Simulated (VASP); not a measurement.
VASP runs on YbN (a trial cell in the CsCl structure, space group Pm-3m) share one base input (PBE GGA, plane waves, VASP's PBE PAW potentials (set 64)) and change the settings named in each case.

**KPOINTS**
```
Automatic mesh
0
Gamma
8 8 8
0 0 0
```

### INCAR
```
SYSTEM = YbN
PREC = Accurate
ENCUT = 520
EDIFF = 1E-6
NELM = 100
ALGO = Normal
LREAL = .FALSE.
LASPH = .TRUE.
ISMEAR = 0
SIGMA = 0.05
GGA = PE
LMAXMIX = 6
LWAVE = .FALSE.
LCHARG = .FALSE.
ISIF = 2
```

**POSCAR**
```
YbN
1
    2.8189210000     0.0000000000     0.0000000000
    0.0000000000     2.8189210000     0.0000000000
    0.0000000000     0.0000000000     2.8189210000
Yb N
1 1
Direct
  0.0000000000   0.0000000000   0.0000000000
  0.5000000000   0.5000000000   0.5000000000
```

POTCAR, in this order: Yb_2 N (PBE.64 set). Program: vasp_std.

| change | E(σ→0) (eV/atom) | pressure (GPa) | −TS (eV) | irreducible k-points |
|---|---|---|---|---|
| base run | -5.2393 | 16.06 | -0.0045 | 35 |
| KPOINTS 3×3×3 Monkhorst-Pack mesh | -5.3042 | 16.80 | -0.0065 | 4 |
| KPOINTS 5×5×5 Monkhorst-Pack mesh | -5.2687 | 17.71 | -0.0056 | 10 |
| KPOINTS 6×6×6 Monkhorst-Pack mesh | -5.2336 | 15.52 | -0.0020 | 10 |
| KPOINTS 7×7×7 Monkhorst-Pack mesh | (withheld) | (withheld) | (withheld) | 20 |

Some entries are withheld; supply them.

- KPOINTS 7×7×7 Monkhorst-Pack mesh, E(σ→0) (eV/atom): -5.2481
- KPOINTS 7×7×7 Monkhorst-Pack mesh, pressure (GPa): 15.89
- KPOINTS 7×7×7 Monkhorst-Pack mesh, −TS (eV): -0.0033

The 4f electrons are frozen in the core of the lanthanide potential, so 4f levels, which can set the real gap, and their magnetism are missing. Yb_2 also holds Yb divalent, with a full 4f shell, whereas Yb in the real nitride is trivalent, so these energies and pressures show the effect of the k-mesh and don't describe real YbN. They still scatter from mesh to mesh.

Left out are runs that ran out of time, are held back, or changed the cell or the kind of run, fixed moments of cells without a moment, rows past the twelfth, gaps on odd meshes, pressures of charged cells and columns that move by less than the noise.

The structure was generated: YbN was put into the CsCl type (Pm-3m), which need not be its known phase. The cell was not relaxed at this level. The electron count is odd and the run is not spin-polarised, which forces a metal.
